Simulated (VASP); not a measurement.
Level of theory: r2SCAN meta-GGA, VASP's PBE PAW potentials (set 64) (plane waves; VASP).

The input files of a VASP run:

File KPOINTS:
```
Automatic mesh
0
Gamma
8 8 8
0 0 0
```

### INCAR
```
SYSTEM = Co
PREC = Accurate
ENCUT = 400
EDIFF = 1E-6
NELM = 100
ALGO = Normal
LREAL = .FALSE.
LASPH = .TRUE.
ISMEAR = 1
SIGMA = 0.1
METAGGA = R2SCAN
LMIXTAU = .TRUE.
LMAXMIX = 4
ISPIN = 2
LORBIT = 10
LWAVE = .FALSE.
LCHARG = .FALSE.
IBRION = 2
ISIF = 3
NSW = 60
EDIFFG = -0.02
```

POSCAR:
```
Co
1
   -0.0000000000     3.1949675523     3.1949675523
    3.1949675523    -0.0000000000     3.1949675523
    3.1949675523     3.1949675523     0.0000000000
Co
6
Direct
  0.2500000000   0.2500000000   0.2500000000
  0.0000000000   0.0000000000   0.0000000000
  0.6250000000   0.6250000000   0.1250000000
  0.6250000000   0.1250000000   0.6250000000
  0.6250000000   0.6250000000   0.6250000000
  0.1250000000   0.6250000000   0.6250000000
```

POTCAR, in this order: Co (PBE.64 set). Program: vasp_std. The INCAR's line for the spin-polarised start is left out here.

The run wrote:

OUTCAR:
```
 ion  position               nearest neighbor table
   1  0.250  0.250  0.250-   4 2.65   5 2.65   6 2.65   5 2.65   5 2.65   6 2.65   3 2.65   3 2.65
                             6 2.65   3 2.65   4 2.65   4 2.65   2 2.77   2 2.77   2 2.77   2 2.77
   2  0.000  0.000  0.000-   5 2.65   5 2.65   4 2.65   5 2.65   6 2.65   6 2.65   3 2.65   3 2.65
                             4 2.65   3 2.65   4 2.65   6 2.65   1 2.77   1 2.77   1 2.77   1 2.77
   3  0.625  0.625  0.125-   5 2.26   4 2.26   5 2.26   6 2.26   4 2.26   6 2.26   1 2.65   2 2.65
                             2 2.65   1 2.65   2 2.65   1 2.65
   4  0.625  0.125  0.625-   5 2.26   3 2.26   3 2.26   5 2.26   6 2.26   6 2.26   2 2.65   1 2.65
                             1 2.65   2 2.65   2 2.65   1 2.65
   5  0.625  0.625  0.625-   3 2.26   4 2.26   6 2.26   3 2.26   4 2.26   6 2.26   2 2.65   1 2.65
                             2 2.65   1 2.65   2 2.65   1 2.65
   6  0.125  0.625  0.625-   5 2.26   3 2.26   4 2.26   3 2.26   4 2.26   5 2.26   2 2.65   1 2.65
                             1 2.65   1 2.65   2 2.65   2 2.65
  LATTYP: Found a face centered cubic cell.
 ALAT       =     6.3899351046
 Subroutine PRICEL returns:
 Original cell was already a primitive cell.
 Subroutine GETGRP returns: Found 48 space group operations
The static configuration has the point symmetry T_d .
 The point group associated with its full space group is O_h .
The dynamic configuration has the point symmetry T_d .
The overall configuration has the point symmetry T_d .
 Subroutine INISYM returns: Found 48 space group operations
 Subroutine IBZKPT returns following result:
 Found     29 irreducible k-points:

 Following reciprocal coordinates:
            Coordinates               Weight
  0.000000  0.000000  0.000000      1.000000
  0.125000  0.000000  0.000000      8.000000
  0.250000  0.000000  0.000000      8.000000
  0.375000  0.000000  0.000000      8.000000
  0.500000  0.000000  0.000000      4.000000
  0.125000  0.125000  0.000000      6.000000
  0.250000  0.125000  0.000000     24.000000
  0.375000  0.125000  0.000000     24.000000
  0.500000  0.125000  0.000000     24.000000
 -0.375000  0.125000  0.000000     24.000000
 -0.250000  0.125000  0.000000     24.000000
 -0.125000  0.125000  0.000000     12.000000
...
```

OSZICAR:
```
       N       E                     dE             d eps       ncg     rms          rms(c)
DAV:   1     0.328083214651E+03    0.32808E+03   -0.19773E+04  4408   0.162E+03
DAV:   2    -0.634234904042E+02   -0.39151E+03   -0.36978E+03  4414   0.350E+02
DAV:   3    -0.926578872315E+02   -0.29234E+02   -0.26425E+02  4564   0.132E+02
DAV:   4    -0.931639298249E+02   -0.50604E+00   -0.50448E+00  5132   0.184E+01
DAV:   5    -0.931886707397E+02   -0.24741E-01   -0.24739E-01  6504   0.282E+00    0.337E+01
DAV:   6    -0.888834276337E+02    0.43052E+01   -0.10170E+02  4706   0.160E+02    0.479E+01
DAV:   7    -0.827660405871E+02    0.61174E+01   -0.44920E+01  4944   0.139E+02    0.376E+01
DAV:   8    -0.780990181236E+02    0.46670E+01   -0.22888E+01  5718   0.646E+01    0.115E+01
DAV:   9    -0.782250509596E+02   -0.12603E+00   -0.41841E+00  4814   0.314E+01    0.541E+00
DAV:  10    -0.782888576587E+02   -0.63807E-01   -0.67918E-01  4838   0.967E+00    0.325E+00
DAV:  11    -0.782490486557E+02    0.39809E-01   -0.12441E-01  5098   0.614E+00    0.105E+00
DAV:  12    -0.782542905694E+02   -0.52419E-02   -0.43871E-02  4820   0.215E+00    0.547E-01
DAV:  13    -0.782545495711E+02   -0.25900E-03   -0.47069E-03  7598   0.120E+00    0.198E-01
DAV:  14    -0.782546481843E+02   -0.98613E-04   -0.15613E-03  4638   0.472E-01    0.111E-01
DAV:  15    -0.782547492973E+02   -0.10111E-03   -0.28176E-04  5192   0.196E-01    0.639E-02
DAV:  16    -0.782547926182E+02   -0.43321E-04   -0.14013E-04  5538   0.200E-01    0.388E-02
DAV:  17    -0.782547955579E+02   -0.29397E-05   -0.30497E-05  5184   0.540E-02    0.182E-02
DAV:  18    -0.782547933284E+02    0.22295E-05   -0.43938E-06  3596   0.280E-02    0.954E-03
DAV:  19    -0.782547933748E+02   -0.46349E-07   -0.21064E-06  2490   0.251E-02
   1 F= -.78254793E+02 E0= -.78254736E+02  d E =-.782548E+02  mag=    11.0108
       N       E                     dE             d eps       ncg     rms          rms(c)
DAV:   1    -0.814879313378E+02   -0.32331E+01   -0.49347E+01  4468   0.827E+01    0.144E+01
DAV:   2    -0.788924967009E+02    0.25954E+01   -0.20202E+01  4780   0.570E+01    0.129E+01
DAV:   3    -0.805652624806E+02   -0.16728E+01   -0.94975E+00  5156   0.646E+01    0.221E+01
DAV:   4    -0.782295511775E+02    0.23357E+01   -0.42726E+00  5114   0.510E+01    0.397E+00
DAV:   5    -0.782628575646E+02   -0.33306E-01   -0.56718E-01  4504   0.615E+00    0.187E+00
DAV:   6    -0.782484542762E+02    0.14403E-01   -0.41116E-02  6216   0.291E+00    0.908E-01
DAV:   7    -0.782462945287E+02    0.21597E-02   -0.17326E-02  4972   0.227E+00    0.319E-01
DAV:   8    -0.782478315984E+02   -0.15371E-02   -0.74758E-03  4662   0.945E-01    0.428E-01
DAV:   9    -0.782479461591E+02   -0.11456E-03   -0.75521E-04  5436   0.409E-01    0.187E-01
DAV:  10    -0.782480324644E+02   -0.86305E-04   -0.27659E-04  5784   0.135E-01    0.955E-02
DAV:  11    -0.782480469920E+02   -0.14528E-04   -0.10686E-04  5640   0.859E-02    0.205E-02
DAV:  12    -0.782480568161E+02   -0.98241E-05   -0.28406E-05  4664   0.530E-02    0.930E-03
DAV:  13    -0.782480590762E+02   -0.22601E-05   -0.66820E-06  3406   0.233E-02    0.161E-02
DAV:  14    -0.782480572251E+02    0.18511E-05   -0.14663E-06  2536   0.188E-02    0.796E-03
DAV:  15    -0.782480558461E+02    0.13790E-05   -0.87874E-07  2288   0.771E-03    0.236E-03
DAV:  16    -0.782480556111E+02    0.23500E-06   -0.30606E-07  2252   0.489E-03
   2 F= -.78248056E+02 E0= -.78247733E+02  d E =0.673776E-02  mag=    11.4394
       N       E                     dE             d eps       ncg     rms          rms(c)
DAV:   1    -0.791619707594E+02   -0.91391E+00   -0.12976E+01  4522   0.406E+01    0.751E+00
DAV:   2    -0.783959375764E+02    0.76603E+00   -0.48636E+00  4750   0.281E+01    0.614E+00
DAV:   3    -0.785919745213E+02   -0.19604E+00   -0.12733E+00  4972   0.241E+01    0.886E+00
DAV:   4    -0.783147438936E+02    0.27723E+00   -0.88133E-01  4934   0.206E+01    0.219E+00
DAV:   5    -0.783087081436E+02    0.60357E-02   -0.11003E-01  4956   0.440E+00    0.760E-01
DAV:   6    -0.783018975094E+02    0.68106E-02   -0.14230E-02  5030   0.133E+00    0.454E-01
DAV:   7    -0.783020933870E+02   -0.19588E-03   -0.14246E-03  4856   0.450E-01    0.244E-01
DAV:   8    -0.783023302364E+02   -0.23685E-03   -0.58170E-04  4934   0.242E-01    0.155E-01
DAV:   9    -0.783023672072E+02   -0.36971E-04   -0.44938E-04  4780   0.295E-01    0.658E-02
DAV:  10    -0.783023817920E+02   -0.14585E-04   -0.93671E-05  4872   0.177E-01    0.385E-02
DAV:  11    -0.783023788098E+02    0.29822E-05   -0.19865E-05  4848   0.721E-02    0.954E-03
DAV:  12    -0.783023798685E+02   -0.10587E-05   -0.32001E-06  3152   0.158E-02    0.534E-03
DAV:  13    -0.783023814012E+02   -0.15327E-05   -0.76711E-07  2234   0.865E-03    0.188E-03
DAV:  14    -0.783023816817E+02   -0.28049E-06   -0.22545E-07  2222   0.509E-03
   3 F= -.78302382E+02 E0= -.78302028E+02  d E =-.475883E-01  mag=    11.1887
```

**OUTCAR**
```
------------------------ aborting loop because EDIFF is reached ----------------------------------------
  FORCE on cell =-STRESS in cart. coord.  units (eV):
  Direction    XX          YY          ZZ          XY          YZ          ZX
  --------------------------------------------------------------------------------------
  Total       -0.0303209     -0.0303209     -0.0303209      0.0000000      0.0000000      0.0000000
  in kB       -0.7202668     -0.7202668     -0.7202668      0.0000000      0.0000000      0.0000000
  external PRESSURE =      -0.7202668 kB  Pullay stress =       0.0000000 kB
  volume of cell :       67.45
      direct lattice vectors                 reciprocal lattice vectors
    -0.000000000  3.230798722  3.230798722    -0.154760492  0.154760492  0.154760492
     3.230798722  0.000000000  3.230798722     0.154760492 -0.154760492  0.154760492
     3.230798722  3.230798722  0.000000000     0.154760492  0.154760492 -0.154760492
 POSITION                                       TOTAL-FORCE (eV/Angst)
 -----------------------------------------------------------------------------------
      1.61540      1.61540      1.61540         0.000000      0.000000      0.000000
      0.00000      0.00000      0.00000        -0.000000     -0.000000     -0.000000
      2.42310      2.42310      4.03850         0.000000     -0.000000     -0.000000
      2.42310      4.03850      2.42310         0.000000     -0.000000     -0.000000
      4.03850      4.03850      4.03850         0.000000     -0.000000     -0.000000
      4.03850      2.42310      2.42310         0.000000     -0.000000     -0.000000
 -----------------------------------------------------------------------------------
    total drift:                                0.000000      0.000000      0.000000
  FREE ENERGIE OF THE ION-ELECTRON SYSTEM (eV)
  ---------------------------------------------------
  free  energy   TOTEN  =       -78.3023816817 eV

  energy  without entropy=      -78.3013220452  energy(sigma->0) =      -78.30202847

 total charge

# of ion       s       p       d       tot
------------------------------------------
    1        0.418   0.437   7.147   8.002
    2        0.418   0.437   7.147   8.002
    3        0.563   0.623   7.249   8.435
    4        0.563   0.623   7.249   8.435
    5        0.563   0.623   7.249   8.435
    6        0.563   0.623   7.249   8.435
--------------------------------------------------
tot          3.088   3.364  43.290  49.742

 magnetization (x)

# of ion       s       p       d       tot
------------------------------------------
    1       -0.002  -0.056   2.029   1.971
    2       -0.002  -0.056   2.029   1.971
    3       -0.002  -0.084   1.989   1.903
    4       -0.002  -0.084   1.989   1.903
    5       -0.002  -0.084   1.989   1.903
    6       -0.002  -0.084   1.989   1.903
--------------------------------------------------
tot         -0.012  -0.448  12.014  11.553

 reached required accuracy - stopping structural energy minimisation
```
(Selected blocks of OUTCAR.)

CONTCAR:
```
Co
   1.00000000000000
    -0.0000000000000000    3.2307987223998502    3.2307987223998502
     3.2307987223998502    0.0000000000000000    3.2307987223998502
     3.2307987223998502    3.2307987223998502    0.0000000000000000
  Co
     6
Direct
     0.2500000000000000    0.2500000000000000    0.2500000000000000
     0.0000000000000000    0.0000000000000000    0.0000000000000000
     0.6250000000000000    0.6250000000000000    0.1250000000000000
     0.6250000000000000    0.1250000000000000    0.6250000000000000
     0.6250000000000000    0.6250000000000000    0.6250000000000000
     0.1250000000000000    0.6250000000000000    0.6250000000000000
```

**OUTCAR**
```
 val. band max:       10.1934938729   @ k =  -0.2500   0.2500   0.0000

 cond. band min:      10.2041091141   @ k =  -0.3750   0.3750   0.0000


 Fermi energy:        10.1942838518

 spin component 1

 k-point     1 :       0.0000    0.0000    0.0000
  band No.  band energies     occupation
      1       0.6248      1.00000
      2       3.0758      1.00000
      3       4.2500      1.00000
      4       4.2500      1.00000
      5       4.2500      1.00000
      6       4.9075      1.00000
      7       4.9077      1.00000
      8       4.9077      1.00000
      9       5.3048      1.00000
     10       5.3048      1.00000
     11       6.3034      1.00000
     12       6.3034      1.00000
     13       6.6948      1.00000
     14       6.6949      1.00000
     15       6.6949      1.00000
     16       6.7364      1.00000
     17       6.7364      1.00000
     18       6.7364      1.00000
     19       6.9883      1.00000
     20       6.9883      1.00000
     21       7.3303      1.00000
     22       7.3303      1.00000
     23       7.3306      1.00000
     24       7.9287      1.00000
     25       7.9287      1.00000
     26       7.9287      1.00000
     27       8.1504      1.00000
     28       8.1504      1.00000
     29       9.0841      1.00000
     30       9.0843      1.00000
     31       9.0843      1.00000
     32      11.2571     -0.00000
     33      12.6559      0.00000
     34      12.6559      0.00000
     35      12.6559      0.00000
     36      16.3079      0.00000
     37      16.3080      0.00000
     38      16.3080      0.00000

 k-point     2 :       0.1250    0.0000    0.0000
  band No.  band energies     occupation
      1       0.8115      1.00000
      2       3.1633      1.00000
      3       4.2637      1.00000
      4       4.3088      1.00000
      5       4.3088      1.00000
      6       4.8411      1.00000
      7       4.9563      1.00000
      8       4.9564      1.00000
...
```

Energy and stress use the plane-wave basis of the starting cell. The run has a spin-polarised start.

The structure comes from a computed database's Co entry (Fd-3m); how it stands against other phases isn't given here. This run relaxes it. Symmetry was kept, so distortions that lower it aren't found. The start is the result of an earlier pass.
